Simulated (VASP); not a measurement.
Level of theory: PBEsol GGA, VASP's PBE PAW potentials (set 64) (plane waves; VASP 6.6.1).

VASP ran on this input.

### POSCAR
```
ScB
1.0
  0.0000000000   2.6650067488   2.6650067488
  2.6650067488   0.0000000000   2.6650067488
  2.6650067488   2.6650067488   0.0000000000
Sc B
1 1
direct
  0.0000000000   0.0000000000   1.0000000000
  0.2500000000   0.2500000000   0.2500000000
```

KPOINTS:
```
Automatic mesh
0
Gamma
11 11 11
0 0 0
```

INCAR:
```
! general
SYSTEM =ScB
PREC   =Accurate
ENCUT  =520   ! plane-wave cut-off (eV)
LREAL  =.FALSE.
LASPH  =.TRUE.

! electronic loop
EDIFF  =1E-6   ! SCF stop (eV)
NELM   =100
ALGO   =Normal   ! blocked Davidson
LMAXMIX=4   ! l cut-off of mixed one-centre charges

! smearing
ISMEAR =1
SIGMA  =0.1   ! width (eV)

! functional
GGA    =PS   ! PBEsol

! ions
IBRION =2
NSW    =60   ! most ionic steps
ISIF   =3
EDIFFG =-0.01   ! ionic stop

! output
LWAVE  =.FALSE.
LCHARG =.FALSE.
```

POTCAR, in this order: Sc_sv B (PBE.64 set). Program: vasp_std.

Output of the run:

File OSZICAR:
```
       N       E                     dE             d eps       ncg     rms          rms(c)
DAV:   1     0.100588295085E+03    0.10059E+03   -0.65827E+03  1232   0.124E+03
DAV:   2    -0.896528276098E+01   -0.10955E+03   -0.10760E+03  1240   0.378E+02
DAV:   3    -0.136248352236E+02   -0.46596E+01   -0.45158E+01  2067   0.803E+01
DAV:   4    -0.137177732765E+02   -0.92938E-01   -0.89386E-01  1921   0.748E+00
DAV:   5    -0.137190478006E+02   -0.12745E-02   -0.12710E-02  1575   0.745E-01    0.928E+00
DAV:   6    -0.115833655147E+02    0.21357E+01   -0.79694E+00  1959   0.319E+01    0.231E+00
DAV:   7    -0.115707621946E+02    0.12603E-01   -0.23196E-01  2248   0.386E+00    0.125E+00
DAV:   8    -0.115656658949E+02    0.50963E-02   -0.25515E-02  1981   0.227E+00    0.255E-01
DAV:   9    -0.115646664842E+02    0.99941E-03   -0.71860E-03  2099   0.107E+00    0.506E-02
DAV:  10    -0.115646562470E+02    0.10237E-04   -0.69793E-04  2087   0.309E-01    0.551E-02
DAV:  11    -0.115646225837E+02    0.33663E-04   -0.17241E-04  2114   0.175E-01    0.255E-03
DAV:  12    -0.115646228138E+02   -0.23010E-06   -0.20779E-06  1481   0.149E-02
   1 F= -.11564623E+02 E0= -.11564282E+02  d E =-.115646E+02
       N       E                     dE             d eps       ncg     rms          rms(c)
DAV:   1    -0.115648901300E+02   -0.26755E-03   -0.73394E-03  1400   0.146E+00    0.122E-01
DAV:   2    -0.115646492261E+02    0.24090E-03   -0.75858E-04  1875   0.473E-01    0.290E-02
DAV:   3    -0.115646324182E+02    0.16808E-04   -0.32979E-05  1991   0.802E-02    0.134E-02
DAV:   4    -0.115646303432E+02    0.20750E-05   -0.86044E-06  1690   0.263E-02    0.437E-03
DAV:   5    -0.115646306715E+02   -0.32838E-06   -0.60185E-07   733   0.956E-03
   2 F= -.11564631E+02 E0= -.11564286E+02  d E =-.785770E-05
```

File OUTCAR:
```
------------------------ aborting loop because EDIFF is reached ----------------------------------------
  FORCE on cell =-STRESS in cart. coord.  units (eV):
  Direction    XX          YY          ZZ          XY          YZ          ZX
  --------------------------------------------------------------------------------------
  Total        0.0094379      0.0094379      0.0094379     -0.0000000      0.0000000     -0.0000000
  in kB        0.4000539      0.4000539      0.4000539     -0.0000000      0.0000000     -0.0000000
  external PRESSURE =       0.4000539 kB  Pullay stress =       0.0000000 kB
  volume of cell :       37.80
      direct lattice vectors                 reciprocal lattice vectors
     0.000000000  2.663662113  2.663662113    -0.187711496  0.187711496  0.187711496
     2.663662113 -0.000000000  2.663662113     0.187711496 -0.187711496  0.187711496
     2.663662113  2.663662113 -0.000000000     0.187711496  0.187711496 -0.187711496
 POSITION                                       TOTAL-FORCE (eV/Angst)
 -----------------------------------------------------------------------------------
      2.66366      2.66366     -0.00000        -0.000000      0.000000     -0.000000
      1.33183      1.33183      1.33183         0.000000      0.000000      0.000000
 -----------------------------------------------------------------------------------
    total drift:                               -0.000000     -0.000000      0.000000
  FREE ENERGIE OF THE ION-ELECTRON SYSTEM (eV)
  ---------------------------------------------------
  free  energy   TOTEN  =       -11.5646306715 eV

  energy  without entropy=      -11.5635965465  energy(sigma->0) =      -11.56428596

 reached required accuracy - stopping structural energy minimisation
```
(Selected blocks of OUTCAR.)

**CONTCAR**
```
ScB
   1.00000000000000
     0.0000000000000000    2.6636621134722760    2.6636621134722760
     2.6636621134722760   -0.0000000000000000    2.6636621134722760
     2.6636621134722760    2.6636621134722760   -0.0000000000000000
  Sc              B
     1     1
Direct
     0.0000000000000000    0.0000000000000000    1.0000000000000000
     0.2500000000000000    0.2500000000000000    0.2500000000000000
```

File OUTCAR:
```
 val. band max:        2.0727010947   @ k =  -0.1818   0.1818   0.0000

 cond. band min:       2.0764642344   @ k =   0.2727   0.1818   0.0000


 Fermi energy:         2.0753760490

 k-point     1 :       0.0000    0.0000    0.0000
  band No.  band energies     occupation
      1     -46.2208      2.00000
      2     -24.9297      2.00000
      3     -24.9297      2.00000
      4     -24.9297      2.00000
      5      -5.0745      2.00000
      6       1.6824      2.00000
      7       1.6824      2.00000
      8       1.6824      2.00000
      9       5.1809      0.00000
     10       5.1809      0.00000
     11       8.2956      0.00000

 k-point     2 :       0.0909    0.0000    0.0000
  band No.  band energies     occupation
      1     -46.2199      2.00000
      2     -24.9396      2.00000
      3     -24.9312      2.00000
      4     -24.9312      2.00000
      5      -4.9614      2.00000
      6       1.5416      2.00000
      7       1.7271      2.00001
      8       1.7271      2.00001
      9       5.1361      0.00000
     10       5.1361      0.00000
     11       8.5125      0.00000

 k-point     3 :       0.1818    0.0000    0.0000
  band No.  band energies     occupation
      1     -46.2176      2.00000
      2     -24.9660      2.00000
      3     -24.9352      2.00000
      4     -24.9352      2.00000
      5      -4.6400      2.00000
      6       1.1951      2.00000
      7       1.8385      2.00408
      8       1.8385      2.00408
      9       5.0643      0.00000
     10       5.0643      0.00000
     11       8.4392      0.00000

 k-point     4 :       0.2727    0.0000    0.0000
  band No.  band energies     occupation
      1     -46.2146      2.00000
      2     -25.0003      2.00000
      3     -24.9404      2.00000
      4     -24.9404      2.00000
      5      -4.1683      2.00000
      6       0.7823      2.00000
      7       1.9577      2.07016
      8       1.9577      2.07016
      9       5.0929      0.00000
...
```

The structure was generated: ScB was put into the zinc blende type (F-43m), which need not be its known phase. This run relaxes it without spin polarisation, so a magnetic state, which the flat, partly filled bands at the Fermi energy could favour, wasn't tried. Symmetry was kept, so distortions that lower it aren't found. The start is the result of an earlier pass.
